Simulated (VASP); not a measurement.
Method: PBE GGA with D3 dispersion (Becke-Johnson damping), VASP's PBE PAW potentials (set 64) (plane waves; VASP).

The input files of a VASP run:

INCAR:
```
ALGO  =  Normal
EDIFF  =  1E-7
ENCUT  =  520
GGA  =  PE
ISIF  =  2
ISMEAR  =  -5
IVDW  =  12
LASPH  =  .TRUE.
LCHARG  =  .TRUE.
LEFG  =  .TRUE.
LORBIT  =  11
LREAL  =  .FALSE.
LWAVE  =  .FALSE.
NEDOS  =  601
NELM  =  100
PREC  =  Accurate
SYSTEM  =  P
```

### KPOINTS
```
Automatic mesh
0
Gamma
11 11 8
0 0 0
```

POSCAR:
```
P
1
    1.6587510314    -5.0775474066     0.0000000000
    1.6587510314     5.0775474066     0.0000000000
    0.0000000000     0.0000000000     4.1678268561
P
4
Direct
  0.1065397736   0.8934602264   0.9276508112
  0.3934602264   0.6065397736   0.4276508112
  0.6065397736   0.3934602264   0.5723491888
  0.8934602264   0.1065397736   0.0723491888
```

POTCAR, in this order: P (PBE.64 set). Program: vasp_std.

Output of the run:

**OUTCAR**
```
 ion  position               nearest neighbor table
   1  0.107  0.893  0.928-   3 2.22   3 2.22   4 2.25
   2  0.393  0.607  0.428-   4 2.22   4 2.22   3 2.25
   3  0.607  0.393  0.572-   1 2.22   1 2.22   2 2.25
   4  0.893  0.107  0.072-   2 2.22   2 2.22   1 2.25
  LATTYP: Found a base centered orthorhombic cell.
 ALAT       =     3.3175020628
 B/A-ratio  =     3.0610666161
 C/A-ratio  =     1.2563147746
 Subroutine PRICEL returns:
 Original cell was already a primitive cell.
 Subroutine GETGRP returns: Found  8 space group operations
The static configuration has the point symmetry C_2h.
 The point group associated with its full space group is D_2h.
The dynamic configuration has the point symmetry C_2h.
 Subroutine INISYM returns: Found  8 space group operations
 Subroutine IBZKPT returns following result:
 Found    180 irreducible k-points:

 Following reciprocal coordinates:
            Coordinates               Weight
  0.000000  0.000000  0.000000      1.000000
  0.090909 -0.000000  0.000000      4.000000
  0.181818 -0.000000  0.000000      4.000000
  0.272727  0.000000  0.000000      4.000000
  0.363636 -0.000000  0.000000      4.000000
  0.454545 -0.000000  0.000000      4.000000
  0.090909  0.090909  0.000000      2.000000
  0.181818  0.090909  0.000000      4.000000
  0.272727  0.090909  0.000000      4.000000
  0.363636  0.090909  0.000000      4.000000
  0.454545  0.090909  0.000000      4.000000
 -0.454545  0.090909  0.000000      4.000000
 -0.363636  0.090909  0.000000      4.000000
 -0.272727  0.090909  0.000000      4.000000
 -0.181818  0.090909  0.000000      4.000000
 -0.090909  0.090909  0.000000      2.000000
  0.181818  0.181818  0.000000      2.000000
  0.272727  0.181818  0.000000      4.000000
  0.363636  0.181818  0.000000      4.000000
...
```

**OSZICAR**
```
       N       E                     dE             d eps       ncg     rms          rms(c)
DAV:   1     0.624443871969E+02    0.62444E+02   -0.85536E+03  5040   0.122E+03
DAV:   2    -0.174799839634E+02   -0.79924E+02   -0.78028E+02  6604   0.177E+02
DAV:   3    -0.214570924196E+02   -0.39771E+01   -0.39587E+01  6878   0.415E+01
DAV:   4    -0.215065790066E+02   -0.49487E-01   -0.49513E-01  6244   0.548E+00
DAV:   5    -0.215075743077E+02   -0.99530E-03   -0.99538E-03  6994   0.696E-01    0.104E+01
DAV:   6    -0.214087953515E+02    0.98779E-01   -0.64195E-02  6228   0.160E+00    0.616E+00
DAV:   7    -0.213684309808E+02    0.40364E-01   -0.10499E-01  6498   0.210E+00    0.297E-01
DAV:   8    -0.213681149461E+02    0.31603E-03   -0.10248E-02  5946   0.719E-01    0.152E-01
DAV:   9    -0.213681545539E+02   -0.39608E-04   -0.61752E-04  6804   0.162E-01    0.737E-02
DAV:  10    -0.213681610071E+02   -0.64531E-05   -0.44852E-05  6102   0.448E-02    0.345E-02
DAV:  11    -0.213681678052E+02   -0.67982E-05   -0.15902E-05  6198   0.339E-02    0.860E-03
DAV:  12    -0.213681673830E+02    0.42222E-06   -0.50489E-07  6738   0.495E-03    0.444E-03
DAV:  13    -0.213681670368E+02    0.34623E-06   -0.16144E-07  4206   0.341E-03    0.103E-03
DAV:  14    -0.213681672030E+02   -0.16622E-06   -0.20979E-08  3504   0.978E-04    0.154E-04
DAV:  15    -0.213681671995E+02    0.35457E-08   -0.33957E-09  3270   0.483E-04
   1 F= -.22967912E+02 E0= -.22967912E+02  d E =0.000000E+00
```

File OUTCAR:
```
------------------------ aborting loop because EDIFF is reached ----------------------------------------
 Edisp (eV)   -1.59974
  FORCE on cell =-STRESS in cart. coord.  units (eV):
  Direction    XX          YY          ZZ          XY          YZ          ZX
  --------------------------------------------------------------------------------------
  Total       0.09433     0.05508     0.02451     0.00000    -0.00000     0.00000
  in kB       2.15272     1.25706     0.55939     0.00000    -0.00000     0.00000
  external pressure =        1.32 kB  Pullay stress =        0.00 kB
  volume of cell :       70.21
      direct lattice vectors                 reciprocal lattice vectors
     1.658751031 -5.077547407  0.000000000     0.301431614 -0.098472739  0.000000000
     1.658751031  5.077547407  0.000000000     0.301431614  0.098472739  0.000000000
     0.000000000  0.000000000  4.167826856     0.000000000  0.000000000  0.239933192
 POSITION                                       TOTAL-FORCE (eV/Angst)
 -----------------------------------------------------------------------------------
      1.65875      3.99563      3.86629         0.000000      0.025001     -0.009194
      1.65875      1.08192      1.78237         0.000000     -0.025001     -0.009194
      1.65875     -1.08192      2.38545         0.000000      0.025001      0.009194
      1.65875     -3.99563      0.30154         0.000000     -0.025001      0.009194
 -----------------------------------------------------------------------------------
    total drift:                                0.000000      0.000000     -0.000000
  FREE ENERGIE OF THE ION-ELECTRON SYSTEM (eV)
  ---------------------------------------------------
  free  energy   TOTEN  =       -22.9679118082 eV

  energy  without entropy=      -22.9679118082  energy(sigma->0) =      -22.96791181

 total charge

# of ion       s       p       d       tot
------------------------------------------
    1        1.085   1.377   0.000   2.462
    2        1.085   1.377   0.000   2.462
    3        1.085   1.377   0.000   2.462
    4        1.085   1.377   0.000   2.462
--------------------------------------------------
tot          4.341   5.507   0.000   9.848

 Electric field gradients after diagonalization (V/A^2)
 (convention: |V_zz| > |V_xx| > |V_yy|)
----------------------------------------------------------------------
 ion       V_xx      V_yy      V_zz     asymmetry (V_yy - V_xx)/ V_zz
----------------------------------------------------------------------
   1      35.948    31.266   -67.213       0.070
   2      35.948    31.266   -67.213       0.070
   3      35.948    31.266   -67.213       0.070
   4      35.948    31.266   -67.213       0.070
```
(Selected blocks of OUTCAR.)

Black phosphorus is really a narrow-gap semiconductor, but at this level and geometry its bands overlap and the run treats it as a metal. For a metal the tetrahedron method with Blöchl corrections gives inexact stress and forces.

The compound is P in the black structure. It was relaxed first, which changed the volume by -8 %.
